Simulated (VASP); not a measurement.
VASP runs on HfO2 (space group P4_2/nmc) share one base input (PBE GGA, plane waves, VASP's PBE PAW potentials (set 64)) and change the settings named in each case.

**KPOINTS**
```
Automatic mesh
0
Gamma
8 8 5
0 0 0
```

File POSCAR:
```
HfO2
1
    3.5334700000     0.0000000000     0.0000000000
    0.0000000000     3.5334700000     0.0000000000
    0.0000000000     0.0000000000     5.1361740000
Hf O
2 4
Direct
  0.5000000000   0.5000000000   0.5000000000
  0.0000000000   0.0000000000   0.0000000000
  0.0000000000   0.5000000000   0.6972100000
  0.0000000000   0.5000000000   0.1972100000
  0.5000000000   0.0000000000   0.8027900000
  0.5000000000   0.0000000000   0.3027900000
```

**INCAR**
```
# general
SYSTEM  = HfO2
PREC    = Accurate
ENCUT   = 400
LREAL   = .FALSE.   # projection in real space or not
LASPH   = .TRUE.

# electronic loop
EDIFF   = 1E-6
NELM    = 100   # most electronic steps
ALGO    = Normal   # blocked Davidson
LMAXMIX = 6   # l cut-off of mixed one-centre charges

# smearing
ISMEAR  = -1   # Fermi-Dirac
SIGMA   = 0.01   # width (eV)

# functional
GGA     = PE   # PBE

# ions
ISIF    = 2   # forces and stress, cell fixed

# output
LWAVE   = .FALSE.
LCHARG  = .FALSE.
```

POTCAR, in this order: Hf_pv O (PBE.64 set). Program: vasp_std.

```
change                                                                                                                                                              E(σ→0) (eV/atom)  pressure (GPa)  largest force (eV/Å)
------------------------------------------------------------------------------------------------------------------------------------------------------------------  ----------------  --------------  --------------------
base run                                                                                                                                                                    -10.1105            6.34                 0.210
GGA = PS                                                                                                                                                                    -10.5765             ___                   ___
GGA_COMPAT = .FALSE., LNONCOLLINEAR = .TRUE., LSORBIT = .TRUE., MAGMOM = 0.0 0.0 0.0 0.0 0.0 0.0 0.0 0.0 0.0 0.0 0.0 0.0 0.0 0.0 0.0 0.0 0.0 0.0, program vasp_ncl          -10.3191             ___                   ___
KPOINTS 1×1×1 Γ-centred mesh                                                                                                                                                 -9.9754           -2.65                 1.127
LDAU = .TRUE., LDAUJ = 0 0, LDAUL = 2 -1, LDAUTYPE = 2, LDAUU = 4.0 0                                                                                                        -9.2877           19.51                 0.840
```

### Question
Some entries are withheld; supply them.

### Answer

- GGA_COMPAT = .FALSE., LNONCOLLINEAR = .TRUE., LSORBIT = .TRUE., MAGMOM = 0.0 0.0 0.0 0.0 0.0 0.0 0.0 0.0 0.0 0.0 0.0 0.0 0.0 0.0 0.0 0.0 0.0 0.0, program vasp_ncl, pressure (GPa): 6.38
- GGA_COMPAT = .FALSE., LNONCOLLINEAR = .TRUE., LSORBIT = .TRUE., MAGMOM = 0.0 0.0 0.0 0.0 0.0 0.0 0.0 0.0 0.0 0.0 0.0 0.0 0.0 0.0 0.0 0.0 0.0 0.0, program vasp_ncl, largest force (eV/Å): 0.198
- GGA = PS, pressure (GPa): -2.03
- GGA = PS, largest force (eV/Å): 0.174

Energies of different potentials or functionals have different zeros.  Unless said otherwise, spin-orbit coupling is left out, though it shifts the bands of the heavy elements here. At 400 eV the pressure can carry a Pulay error.

Left out are runs that ran out of time, are held back, or changed the cell or the kind of run, fixed moments of cells without a moment, rows past the twelfth, gaps on odd meshes, pressures of charged cells and columns that move by less than the noise.

The structure comes from a computed database's HfO2 entry; how it stands against other phases isn't given here. The cell was not relaxed at this level, forces remain on its atoms, its lattice was scaled by up to 2.5 %.
